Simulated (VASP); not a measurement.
Computed with PBEsol GGA, VASP's PBE PAW potentials (set 64) (plane waves; VASP).

The input files of a VASP run:

File KPOINTS:
```
Automatic mesh
0
Gamma
9 9 5
0 0 0
```

POSCAR:
```
SiC
5.0506180
  0.6093253528   0.0000000000   0.0000000000
 -0.3046626764   0.5276912866   0.0000000000
  0.0000000000   0.0000000000   1.0000000785
Si C
2 2
direct
  0.3333330000   0.6666670000   0.4468130822
  0.6666670000   0.3333330000   0.9468130822
  0.3333330000   0.6666670000   0.9281869178
  0.6666670000   0.3333330000   0.4281869178
```

### INCAR
```
# general
SYSTEM    =  SiC
PREC      =  Accurate
ENCUT     =  520
LREAL     =  .FALSE.
LASPH     =  .TRUE.   # aspherical one-centre terms

# electronic loop
EDIFF     =  1E-7
NELM      =  100
ALGO      =  Normal   # blocked Davidson

# smearing
ISMEAR    =  0   # Gaussian
SIGMA     =  0.01

# functional
GGA       =  PS   # PBEsol

# ions
ISIF      =  2   # forces and stress, cell fixed

# output
LWAVE     =  .FALSE.
LCHARG    =  .FALSE.

# other
LCALCPOL  =  .TRUE.
DIPOL     =  0.123 0.137 0.151
```

POTCAR, in this order: Si C (PBE.64 set). Program: vasp_std.

The run wrote:

File OSZICAR:
```
       N       E                     dE             d eps       ncg     rms          rms(c)
DAV:   1     0.383691220247E+02    0.38369E+02   -0.75379E+03   864   0.120E+03
DAV:   2    -0.308697218953E+02   -0.69239E+02   -0.64032E+02  1180   0.193E+02
DAV:   3    -0.343144526356E+02   -0.34447E+01   -0.34226E+01  1128   0.440E+01
DAV:   4    -0.343589811277E+02   -0.44528E-01   -0.44441E-01  1096   0.564E+00
DAV:   5    -0.343598453616E+02   -0.86423E-03   -0.86370E-03  1104   0.728E-01    0.136E+01
DAV:   6    -0.301836696781E+02    0.41762E+01   -0.11829E+01  1016   0.221E+01    0.592E+00
DAV:   7    -0.300346875259E+02    0.14898E+00   -0.93916E-01  1104   0.669E+00    0.252E+00
DAV:   8    -0.300047672241E+02    0.29920E-01   -0.52781E-02   992   0.174E+00    0.537E-01
DAV:   9    -0.300027509793E+02    0.20162E-02   -0.57188E-03  1072   0.575E-01    0.147E-01
DAV:  10    -0.300028643057E+02   -0.11333E-03   -0.42478E-04   976   0.163E-01    0.521E-02
DAV:  11    -0.300028713657E+02   -0.70599E-05   -0.26998E-05  1080   0.473E-02    0.108E-02
DAV:  12    -0.300028710326E+02    0.33303E-06   -0.31395E-06  1028   0.126E-02    0.110E-03
DAV:  13    -0.300028711293E+02   -0.96672E-07   -0.13987E-07   768   0.308E-03
   1 F= -.30002871E+02 E0= -.30002871E+02  d E =-.236817E-37
```

### OUTCAR
```
------------------------ aborting loop because EDIFF is reached ----------------------------------------
  FORCE on cell =-STRESS in cart. coord.  units (eV):
  Direction    XX          YY          ZZ          XY          YZ          ZX
  --------------------------------------------------------------------------------------
  Total        4.2531105      4.2531113     -0.3597488     -0.0000000      0.0000000      0.0000000
  in kB      164.4956715    164.4957039    -13.9138456     -0.0000000      0.0000000      0.0000000
  external PRESSURE =     105.0258433 kB  Pullay stress =       0.0000000 kB
  volume of cell :       41.43
      direct lattice vectors                 reciprocal lattice vectors
     3.077469595  0.000000000  0.000000000     0.324942284  0.187605497  0.000000000
    -1.538734797  2.665167111  0.000000000     0.000000000  0.375210994  0.000000000
     0.000000000  0.000000000  5.050618397     0.000000000  0.000000000  0.197995556
 POSITION                                       TOTAL-FORCE (eV/Angst)
 -----------------------------------------------------------------------------------
     -0.00000      1.77678      2.25668         0.000000     -0.000000      0.950677
      1.53874      0.88839      4.78199         0.000000      0.000000      0.950677
     -0.00000      1.77678      4.68792        -0.000000      0.000000     -0.950677
      1.53874      0.88839      2.16261         0.000000     -0.000000     -0.950677
 -----------------------------------------------------------------------------------
    total drift:                                0.000056     -0.000032     -0.000084
  FREE ENERGIE OF THE ION-ELECTRON SYSTEM (eV)
  ---------------------------------------------------
  free  energy   TOTEN  =       -30.0028711293 eV

  energy  without entropy=      -30.0028711293  energy(sigma->0) =      -30.00287113

            Ionic dipole moment: p[ion]=(    -2.68355    -5.84205     2.94956 ) |e| Angst

 Total electronic dipole moment: p[elc]=(     0.00000    -0.00001    -4.09556 ) |e| Angst
```
(Selected blocks of OUTCAR.)

The structure comes from a computed database's SiC entry (P6_3mc); how it stands against other phases isn't given here. It was relaxed first.
